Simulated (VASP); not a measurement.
Here is the system:

```yaml
crystal:
  lattice:
    - [1.54107, -2.66921, 0.00000]
    - [1.54107, 2.66921, 0.00000]
    - [0.00000, 0.00000, 3.50313]
  atoms:
    - { symbol: Mg, position: [0.00000, 0.00000, 0.00000] }
    - { symbol: B, position: [0.31711, 0.65044, 0.50000] }
    - { symbol: B, position: [0.66667, 0.33333, 0.50000] }
```

Level of theory: PBE GGA, VASP's PBE PAW potentials (set 64) (plane waves; VASP). Run with 600 eV cut-off, 10×10×8 Γ-centred mesh, first-order Methfessel-Paxton smearing of 0.10 eV, potentials Mg B.

Problem. Which forces act on the atoms, in eV/Å?

Solution. 
| atom | Fx | Fy | Fz |
|---|---|---|---|
| Mg1 | -0.119 | -0.005 | 0.000 |
| B2 | 0.319 | -0.045 | 0.000 |
| B3 | -0.200 | 0.050 | 0.000 |

Problem. Give the stress tensor in GPa (positive for a compressed cell).

Solution. 
```
-0.29  -0.52   0.00
-0.52  -0.67   0.00
 0.00   0.00   0.71
```
The pressure is its mean diagonal, -0.08 GPa.

The compound is MgB2 in the AlB2 type structure. This cell was strained or had an atom moved on purpose.
